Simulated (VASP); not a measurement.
# O in VASP: notebook

Runs on O. Level: PBE+D3(BJ). Tasks: single point, molecular dynamics.

Program: VASP 6.6.1. These are calculated values, not measurements. Logs are shortened: lines on timing, memory, paths and dates and some standing lists are left out, and cuts for length are marked.

## 1. The cell of the first run

The cell holds a disordered packing, 24 atoms: a = 7.670 Å, b = 7.670 Å, c = 7.670 Å, α = 90.00°, β = 90.00°, γ = 90.00°.

## 2. Single point, PBE+D3(BJ), collinear spin, ferromagnetic start

File INCAR:

```
PREC = Accurate
ENCUT = 1000
EDIFF = 1E-6
ISMEAR = -1
SIGMA = 0.02
LREAL = Auto
LASPH = True
NELM = 200
ALGO = Normal
ISIF = 2
LWAVE = False
LCHARG = True
ISPIN = 2
MAGMOM = 1 1 1 1 1 1 1 1 1 1 1 1 1 1 1 1 1 1 1 1 1 1 1 1
LORBIT = 11
GGA = PE
IVDW = 12
LELF = True
LVHAR = True
NBANDS = 94
GGA_COMPAT = False
```

File KPOINTS:

```
regular mesh
0
Gamma
  1 1 1
```

File POSCAR:

```
O
1.0
    7.6699000000      0.0000000000      0.0000000000
    0.0000000000      7.6699000000      0.0000000000
    0.0000000000      0.0000000000      7.6699000000
O
24
Direct
    0.8795029922      0.3780101435      0.2813596005
    0.8638052647      0.2363264189      0.3546851980
    0.4467072582      0.6717558247      0.8374815839
    0.3902788824      0.7510137029      0.7075059649
    0.6778967131      0.0315127968      0.6573618952
    0.5457567895      0.0781626879      0.5929542758
    0.6699044316      0.6720556982      0.2058957744
    0.5500593228      0.7718744703      0.1695589251
    0.0998970000      0.5368127355      0.9095816112
    0.1421530920      0.4669291647      0.7724351035
   -0.0763504087      0.8130484100      0.3850376146
    0.0552288817      0.7356028110      0.4396537113
    0.7375976219      0.4466811823      0.6894353251
    0.7467763595      0.5848576905      0.6183652981
    0.2400552810      0.0656331895      0.1715015841
    0.2322455312     -0.0377188751      0.0513435638
    0.3869541976      0.4320134552      0.4790544857
    0.2798471949      0.4375545965      0.3579577309
    0.5930846556      0.1803674103      0.1243301738
    0.5733712304      0.2170432470     -0.0260238074
    0.8717453943      0.9474047902      0.0323341895
    0.9152400944      0.8390461414     -0.0728953441
    0.1687114565      0.0684233171      0.7200093873
    0.1759344972      0.1213835904      0.5739579395
```

Potentials or basis: VASP PAW PBE potentials, release 64 (O_h).

The run is started by

```sh
$ cat potpaw_PBE.64/O_h/POTCAR > POTCAR
$ mpirun -np 1 vasp_gam > vasp.out
```

OUTCAR:

```text
PREC = Accurate
   ENCUT = 1000
   EDIFF = 1E-6
   ISMEAR = -1
   LREAL = Auto
   LASPH = True
   NELM = 200
   ISIF = 2
   ISPIN = 2
   LORBIT = 11
   GGA = PE
   IVDW = 12
 IVDW          = 12

 ion  position               nearest neighbor table
   1  0.880  0.378  0.281-   2 1.23
   2  0.864  0.236  0.355-   1 1.23
   3  0.447  0.672  0.837-   4 1.25
   4  0.390  0.751  0.708-   3 1.25
   5  0.678  0.032  0.657-   6 1.18
   6  0.546  0.078  0.593-   5 1.18
[... 16 lines left out ...]
  23  0.169  0.068  0.720-  24 1.19
  24  0.176  0.121  0.574-  23 1.19

  LATTYP: Found a simple cubic cell.
 ALAT       =     7.6699000000

  Lattice vectors:

 A1 = (   7.6699000000,   0.0000000000,   0.0000000000)
 A2 = (   0.0000000000,   7.6699000000,   0.0000000000)
 A3 = (   0.0000000000,   0.0000000000,   7.6699000000)

Analysis of symmetry for initial positions (statically):
=====================================================================
 Subroutine PRICEL returns:
 Original cell was already a primitive cell.

 Routine SETGRP: Setting up the symmetry group for a
 simple cubic supercell.

 Subroutine GETGRP returns: Found  1 space group operations
 (whereof  1 operations were pure point group operations)
 out of a pool of 48 trial point group operations.

The static configuration has the point symmetry C_1 .

Analysis of symmetry for dynamics (positions and initial velocities):
=====================================================================
 Subroutine PRICEL returns:
 Original cell was already a primitive cell.

 Routine SETGRP: Setting up the symmetry group for a
 simple cubic supercell.

 Subroutine GETGRP returns: Found  1 space group operations
 (whereof  1 operations were pure point group operations)
 out of a pool of 48 trial point group operations.

The dynamic configuration has the point symmetry C_1 .

Analysis of structural, dynamic, and magnetic symmetry:
=====================================================================
 Subroutine PRICEL returns:
 Original cell was already a primitive cell.

 Routine SETGRP: Setting up the symmetry group for a
 simple cubic supercell.

 Subroutine GETGRP returns: Found  1 space group operations
 (whereof  1 operations were pure point group operations)
 out of a pool of 48 trial point group operations.

The overall configuration has the point symmetry C_1 .

 Subroutine INISYM returns: Found  1 space group operations
 (whereof  1 operations are pure point group operations),
 and found     1 'primitive' translations

----------------------------------------------------------------------------------------

                                     Primitive cell

  volume of cell :     451.2000

  direct lattice vectors                    reciprocal lattice vectors
     7.669900000  0.000000000  0.000000000     0.130379796  0.000000000  0.000000000
     0.000000000  7.669900000  0.000000000     0.000000000  0.130379796  0.000000000
     0.000000000  0.000000000  7.669900000     0.000000000  0.000000000  0.130379796

  length of vectors
     7.669900000  7.669900000  7.669900000     0.130379796  0.130379796  0.130379796

  position of ions in fractional coordinates (direct lattice)
     0.879502992  0.378010143  0.281359600
     0.863805265  0.236326419  0.354685198
     0.446707258  0.671755825  0.837481584
     0.390278882  0.751013703  0.707505965
     0.677896713  0.031512797  0.657361895
     0.545756789  0.078162688  0.592954276
[... 16 lines left out ...]
     0.168711456  0.068423317  0.720009387
     0.175934497  0.121383590  0.573957939

  ion indices of the primitive-cell ions
   primitive index   ion index
                 1           1
                 2           2
                 3           3
                 4           4
                 5           5
                 6           6
[... 16 lines left out ...]
                23          23
                24          24

----------------------------------------------------------------------------------------

 KPOINTS: regular mesh

[... 50 lines left out ...]
  ---------------------------------------------------
  free energy    TOTEN  =      -119.85929130 eV

  energy without entropy =     -119.85929130  energy(sigma->0) =     -119.85929130

 E-fermi :  -1.6633     XC(G=0):  -6.9670

 val. band max:       -2.1585695927   @ k =   0.0000   0.0000   0.0000
 cond. band min:      -0.8349006484   @ k =   0.0000   0.0000   0.0000
 fundamental gap:      1.3236689443
 Fermi energy:        -1.6632612119

 spin component 1

 k-point     1 :       0.0000    0.0000    0.0000
  band No.  band energies     occupation
      1     -29.1914      1.00000
      2     -29.0030      1.00000
      3     -28.9322      1.00000
      4     -28.9090      1.00000
      5     -28.7206      1.00000
      6     -28.4454      1.00000
[... 76 lines left out ...]
     83      -2.1990      1.00000
     84      -2.1586      1.00000
 Fermi energy:        -1.6632612119

 spin component 2

 k-point     1 :       0.0000    0.0000    0.0000
  band No.  band energies     occupation
      1     -28.0325      1.00000
      2     -27.8369      1.00000
      3     -27.7635      1.00000
      4     -27.7385      1.00000
      5     -27.5410      1.00000
      6     -27.2590      1.00000
[... 76 lines left out ...]
     83       0.1957      0.00000
     84       0.2363      0.00000
 [bands above 84 left out]

------------------------ aborting loop because EDIFF is reached ----------------------------------------

 Edisp (eV)   -0.99210

 E8    (eV) :    -0.2340

  FORCE on cell =-STRESS in cart. coord.  units (eV):
  Direction    XX          YY          ZZ          XY          YZ          ZX
  --------------------------------------------------------------------------------------
  -------------------------------------------------------------------------------------
  Total       3.83480     3.62266     4.76640     0.95555    -0.36010    -0.67778
  in kB      13.61709    12.86379    16.92512     3.39307    -1.27870    -2.40675
  external pressure =       14.47 kB  Pullay stress =        0.00 kB

 VOLUME and BASIS-vectors are now :
 -----------------------------------------------------------------------------
  energy-cutoff  :     1000.00
  volume of cell :      451.20
      direct lattice vectors                 reciprocal lattice vectors
     7.669900000  0.000000000  0.000000000     0.130379796  0.000000000  0.000000000
     0.000000000  7.669900000  0.000000000     0.000000000  0.130379796  0.000000000
     0.000000000  0.000000000  7.669900000     0.000000000  0.000000000  0.130379796

 POSITION                                       TOTAL-FORCE (eV/Angst)
 -----------------------------------------------------------------------------------
      6.74570      2.89930      2.15800         0.000897     -0.735441      0.339723
      6.62530      1.81260      2.72040         0.180657      0.699420     -0.305530
      3.42620      5.15230      6.42340        -0.575248      0.894874     -1.487006
      2.99340      5.76020      5.42650         0.633166     -0.843428      1.427136
      5.19940      0.24170      5.04190         2.464219     -0.896661      1.120879
      4.18590      0.59950      4.54790        -2.316931      0.891377     -1.234718
[... 16 lines left out ...]
      1.29400      0.52480      5.52240        -0.153517     -0.568210      1.730093
      1.34940      0.93100      4.40220        -0.004177      0.593178     -1.820994
 -----------------------------------------------------------------------------------
    total drift:                               -0.003596     -0.000373      0.000568

  FREE ENERGIE OF THE ION-ELECTRON SYSTEM (eV)
  ---------------------------------------------------
  free  energy   TOTEN  =      -120.8513879110 eV

  energy  without entropy=     -120.8513879110  energy(sigma->0) =     -120.85138791

 total charge

# of ion       s       p       d       tot
------------------------------------------
    1        1.091   2.211   0.000   3.302
    2        1.091   2.210   0.000   3.301
    3        1.093   2.200   0.000   3.293
    4        1.093   2.199   0.000   3.292
    5        1.086   2.250   0.000   3.336
    6        1.087   2.249   0.000   3.336
[... 16 lines left out ...]
   23        1.088   2.241   0.000   3.329
   24        1.087   2.241   0.000   3.328
--------------------------------------------------
tot         26.156  53.319   0.000  79.475

 magnetization (x)

# of ion       s       p       d       tot
------------------------------------------
    1        0.014   0.606   0.000   0.620
    2        0.014   0.611   0.000   0.625
    3        0.014   0.609   0.000   0.622
    4        0.014   0.609   0.000   0.623
    5        0.014   0.605   0.000   0.619
    6        0.014   0.606   0.000   0.620
[... 16 lines left out ...]
   23        0.014   0.605   0.000   0.619
   24        0.014   0.608   0.000   0.622
--------------------------------------------------
tot          0.331  14.587   0.000  14.918
```

Wall time 3.6 min (1 thread of AMD EPYC 9R14 (Zen 4), shared host); peak memory 1.2 GiB.

What came out:

```
Free energy                                           : -120.8514 eV
Pressure                                              : 1.4 GPa
Largest force                                         : 2.852 eV/Å
Net moment                                            : 24.00 μB per cell
Site moments                                          : O +0.62, +0.63 (each value once) μB
Valence electrons inside the program's atomic spheres : O 3.30, 3.29, 3.34, 3.31, 3.33, 3.32 (each value once)
Dispersion energy per atom                            : -0.041 eV
```

Forces in eV/Å, atoms in the order of the input:
```
O    0.001 -0.735  0.340
O    0.181  0.699 -0.306
O   -0.575  0.895 -1.487
O    0.633 -0.843  1.427
O    2.464 -0.897  1.121
O   -2.317  0.891 -1.235
O   -0.772  0.284 -0.268
O    0.477 -0.420  0.306
O    0.098 -0.350 -0.317
O   -0.215  0.109  0.422
O    1.553 -0.647  0.686
O   -1.279  0.845 -0.543
O   -0.078 -1.683  0.881
O    0.098  1.621 -0.801
O   -0.067  0.079  0.089
O    0.165 -0.084  0.123
O   -0.918  0.053 -1.211
O    1.028 -0.061  1.055
O    0.136 -0.331  1.553
O   -0.267  0.461 -1.572
O   -0.257  0.665  0.471
O    0.070 -0.576 -0.643
O   -0.154 -0.568  1.730
O   -0.004  0.593 -1.821
```

Levels at points of the mesh, in eV from the Fermi level:
Spin up:
```csv
k point,band 82,band 83,band 84,band 85,band 86,band 87
"(0.00, 0.00, 0.00)",-0.58,-0.54,-0.50,5.94,6.87,7.15
```
Spin down:
| k point | band 56 | band 57 | band 58 | band 59 | band 60 | band 61 | band 62 | band 63 | band 64 | band 65 |
| --- | --- | --- | --- | --- | --- | --- | --- | --- | --- | --- |
| (0.00, 0.00, 0.00) | -5.25 | -5.20 | -5.12 | -5.09 | -4.98 | 0.83 | 0.95 | 0.99 | 1.06 | 1.11 |

Caveat: the k points lie up to 0.82 Å⁻¹ apart, too coarse for converged energies, forces and pressures; the atoms stand as in a frame of molecular dynamics.

(Part 1 of 2 ends here.)
